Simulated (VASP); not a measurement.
Here is the system:

```xyz
5
Lattice="4.0093 0.0000 0.0000 0.0000 4.0093 0.0000 0.0000 0.0000 4.0093" Properties=species:S:1:pos:R:3 pbc="T T T"
Na     0.0000     0.0000     0.0000
Nb     2.0047     2.0047     2.0047
O      2.0047     2.0047     0.0000
O      0.0000     2.0047     2.0047
O      2.0047     0.0000     2.0047
```

Calculation: PBE GGA, VASP's PBE PAW potentials (set 64) (plane waves; VASP). Settings: 520 eV cut-off, 4×4×4 Γ-centred mesh, Gaussian smearing of 0.050 eV, potentials Na_pv Nb_sv O.

**Question.** The ions, cell shape and volume are relaxed. Predict the relaxed structure.

**Answer.** 
```xyz
5
Lattice="4.0093 0.0000 0.0000 0.0000 4.0093 0.0000 0.0000 0.0000 4.0093" Properties=species:S:1:pos:R:3 pbc="T T T"
Na     0.0000     0.0000     0.0000
Nb     2.0047     2.0047     2.0047
O      2.0047     2.0047     0.0000
O      0.0000     2.0047     2.0047
O      2.0047     0.0000     2.0047
```
Space group Pm-3m (221), at a tolerance of 0.03 Å.

**Question.** How do energy and volume change from the first to the last step?

**Answer.** The energy (σ→0) changes by -4.9 meV/atom and the volume by +0.0 %, in 3 ionic steps.

The structure comes from a computed database's NaNbO3 entry (Pm-3m); how it stands against other phases isn't given here. This run relaxes it. Symmetry was kept, so distortions that lower it aren't found.
